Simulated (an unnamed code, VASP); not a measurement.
One calculation of Cu2W, two programs

```xyz
6
Lattice="4.4714 0.0000 0.0000 0.0000 4.4714 0.0000 0.0000 0.0000 4.4714" Properties=species:S:1:pos:R:3 pbc="T T T"
Cu    1.1178    3.3535    1.1178
Cu    3.3535    1.1178    1.1178
Cu    1.1178    1.1178    3.3535
Cu    3.3535    3.3535    3.3535
W     0.0000    0.0000    0.0000
W     2.2357    2.2357    2.2357
```

Change from the starting cell: species swapped into the Ti2H type (Pn-3m, No. 224).

Alike in both runs: task relaxation of cell and atoms; functional PBE; k mesh 4 × 4 × 4; occupations gaussian, width 0.1 eV; no spin polarisation.

|  | VASP | unnamed code |
| --- | --- | --- |
| version | VASP 6.6.1 | unnamed code |
| potentials or method | VASP PAW PBE potentials, release 64 (Cu, W_sv) | scalar-relativistic, plane waves, PAW |
| plane-wave cutoff (eV) | 600 | 420 |
| valence electrons in the cell | 72 | 104 |

VASP gave:

| Item | Value |
| --- | --- |
| gap on the k mesh at the Fermi level, each at its own relaxed structure (eV) | none |
| relaxed volume (Å³/atom) | 27.32 |
| relaxed cell length with the largest relative difference (Å) | 5.473 |
| energy change over the relaxation (meV/atom) | -2376 |

Problem. What did the unnamed code give for the same quantities?

Solution. gap on the k mesh at the Fermi level, each at its own relaxed structure (eV): none; relaxed volume (Å³/atom): 27.36; relaxed cell length with the largest relative difference (Å): 5.475; energy change over the relaxation (meV/atom): -2279.

A gap of «none» marks a metal or a gap that the smearing closes. The two sets of potentials don't hold the same shells in valence.

Caveats: the volume moved by over 15 % (VASP). Spin-orbit coupling is left out, which matters for the levels of W.

Run times:

- unnamed code: 106 s of wall time on 1 thread of an Arm Neoverse N1, started by `dft run input.yaml --threads 1 --pin off --max-ram 2560MiB --backend cpu --events-out ev --progress --plain --runs-dir out`.

Each run was timed once on a host shared with other jobs, which can slow it. The unnamed code's time covers its whole relaxation, of 10 steps. The unnamed code was a development build. These times show the scale of the cost.
